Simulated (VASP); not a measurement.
These are TPSS meta-GGA, VASP's PBE PAW potentials (set 64) (plane waves; VASP 6.6.1) values and carry that method's errors.

A VASP calculation is set up with these files.

### INCAR
```
# general
SYSTEM =TaC
PREC   =Accurate
ENCUT  =520
LREAL  =.FALSE.
LASPH  =.TRUE.

# electronic loop
EDIFF  =1E-7
NELM   =100
ALGO   =Normal
LMAXMIX=6
LMIXTAU=.TRUE.

# smearing
ISMEAR =-5

# functional
METAGGA=TPSS

# ions
ISIF   =2

# output
LWAVE  =.FALSE.
LCHARG =.FALSE.
LORBIT =11
NEDOS  =601
```

**KPOINTS_OPT**
```
k-points along high-symmetry lines
10
Line-mode
Reciprocal
  0.000000   0.000000   0.000000 ! GAMMA
  0.500000   0.000000   0.500000 ! X

  0.500000   0.000000   0.500000 ! X
  0.625000   0.250000   0.625000 ! U

  0.375000   0.375000   0.750000 ! K
  0.000000   0.000000   0.000000 ! GAMMA

  0.000000   0.000000   0.000000 ! GAMMA
  0.500000   0.500000   0.500000 ! L

  0.500000   0.500000   0.500000 ! L
  0.500000   0.250000   0.750000 ! W

  0.500000   0.250000   0.750000 ! W
  0.500000   0.000000   0.500000 ! X
```

POSCAR:
```
TaC
1
    0.0000000000     2.2362414333     2.2362414333
    2.2362414333    -0.0000000000     2.2362414333
    2.2362414333     2.2362414333     0.0000000000
Ta C
1 1
Direct
  0.0000000000   0.0000000000   0.0000000000
  0.5000000000   0.5000000000   0.5000000000
```

**KPOINTS**
```
Automatic mesh
0
Gamma
16 16 16
0 0 0
```

POTCAR, in this order: Ta_pv C (PBE.64 set). Program: vasp_std.

Output

File OUTCAR:
```
 ion  position               nearest neighbor table
   1  0.000  0.000  0.000-   2 2.24   2 2.24   2 2.24   2 2.24   2 2.24   2 2.24
   2  0.500  0.500  0.500-   1 2.24   1 2.24   1 2.24   1 2.24   1 2.24   1 2.24
  LATTYP: Found a face centered cubic cell.
 ALAT       =     4.4724828666
 Subroutine PRICEL returns:
 Original cell was already a primitive cell.
 Subroutine GETGRP returns: Found 48 space group operations
The static configuration has the point symmetry O_h .
The dynamic configuration has the point symmetry O_h .
 Subroutine INISYM returns: Found 48 space group operations
 Subroutine IBZKPT returns following result:
 Found    145 irreducible k-points:

 Following reciprocal coordinates:
            Coordinates               Weight
  0.000000  0.000000  0.000000      1.000000
  0.062500  0.000000  0.000000      8.000000
  0.125000  0.000000  0.000000      8.000000
  0.187500  0.000000  0.000000      8.000000
  0.250000  0.000000  0.000000      8.000000
  0.312500  0.000000  0.000000      8.000000
  0.375000  0.000000  0.000000      8.000000
  0.437500  0.000000  0.000000      8.000000
  0.500000  0.000000  0.000000      4.000000
...
```

### OSZICAR
```
       N       E                     dE             d eps       ncg     rms          rms(c)
DAV:   1     0.134259878988E+03    0.13426E+03   -0.10295E+04  3441   0.182E+03
DAV:   2    -0.185802061164E+01   -0.13612E+03   -0.12880E+03  3847   0.487E+02
DAV:   3    -0.122131820975E+02   -0.10355E+02   -0.99210E+01  5558   0.118E+02
DAV:   4    -0.125632793792E+02   -0.35010E+00   -0.33987E+00  5020   0.200E+01
DAV:   5    -0.125807474141E+02   -0.17468E-01   -0.16953E-01  5489   0.348E+00    0.226E+01
DAV:   6    -0.250611507636E+02   -0.12480E+02   -0.34294E+01  3444   0.687E+01    0.132E+01
DAV:   7    -0.248614609107E+02    0.19969E+00   -0.17204E+00  3703   0.136E+01    0.598E+00
DAV:   8    -0.251927679397E+02   -0.33131E+00   -0.25864E-01  3451   0.611E+00    0.159E+00
DAV:   9    -0.252564753632E+02   -0.63707E-01   -0.19471E-01  3420   0.440E+00    0.386E-01
DAV:  10    -0.252898985940E+02   -0.33423E-01   -0.21360E-02  3280   0.218E+00    0.294E-01
DAV:  11    -0.253020646963E+02   -0.12166E-01   -0.67843E-03  3563   0.783E-01    0.185E-01
DAV:  12    -0.253028036402E+02   -0.73894E-03   -0.95439E-04  3423   0.404E-01    0.550E-02
DAV:  13    -0.253027784997E+02    0.25140E-04   -0.16335E-04  3589   0.153E-01    0.111E-02
DAV:  14    -0.253029168521E+02   -0.13835E-03   -0.43740E-05  3401   0.826E-02    0.559E-03
DAV:  15    -0.253029191893E+02   -0.23372E-05   -0.43069E-06  3387   0.257E-02    0.148E-03
DAV:  16    -0.253029213357E+02   -0.21464E-05   -0.61370E-07  3721   0.994E-03    0.419E-04
DAV:  17    -0.253029207295E+02    0.60627E-06   -0.65950E-08  1738   0.366E-03    0.275E-04
DAV:  18    -0.253029208946E+02   -0.16514E-06   -0.13880E-08  1700   0.137E-03    0.193E-04
DAV:  19    -0.253029208564E+02    0.38228E-07   -0.16476E-09  1661   0.434E-04
   1 F= -.25302921E+02 E0= -.25302921E+02  d E =0.000000E+00
       N       E                     dE             ncg
```

**OUTCAR**
```
------------------------ aborting loop because EDIFF is reached ----------------------------------------
  FORCE on cell =-STRESS in cart. coord.  units (eV):
  Direction    XX          YY          ZZ          XY          YZ          ZX
  --------------------------------------------------------------------------------------
  Total        0.0022079      0.0022079      0.0022079      0.0000000      0.0000000      0.0000000
  in kB        0.1581595      0.1581595      0.1581595      0.0000000      0.0000000      0.0000000
  external PRESSURE =       0.1581595 kB  Pullay stress =       0.0000000 kB
  volume of cell :       22.37
      direct lattice vectors                 reciprocal lattice vectors
     0.000000000  2.236241433  2.236241433    -0.223589454  0.223589454  0.223589454
     2.236241433  0.000000000  2.236241433     0.223589454 -0.223589454  0.223589454
     2.236241433  2.236241433  0.000000000     0.223589454  0.223589454 -0.223589454
 POSITION                                       TOTAL-FORCE (eV/Angst)
 -----------------------------------------------------------------------------------
      0.00000      0.00000      0.00000        -0.000000     -0.000000     -0.000000
      2.23624      2.23624      2.23624         0.000000      0.000000      0.000000
 -----------------------------------------------------------------------------------
    total drift:                                0.000000     -0.000000     -0.000000
  FREE ENERGIE OF THE ION-ELECTRON SYSTEM (eV)
  ---------------------------------------------------
  free  energy   TOTEN  =       -25.3029208564 eV

  energy  without entropy=      -25.3029208564  energy(sigma->0) =      -25.30292086

 total charge

# of ion       s       p       d       tot
------------------------------------------
    1        0.298   6.262   2.384   8.944
    2        0.887   1.579   0.000   2.466
--------------------------------------------------
tot          1.185   7.841   2.384  11.409
```
(Selected blocks of OUTCAR.)

For a metal the tetrahedron method with Blöchl corrections gives inexact stress and forces.

The compound is TaC in the rock salt structure. It was relaxed first. The electron count is odd and the run is not spin-polarised, which forces a metal.
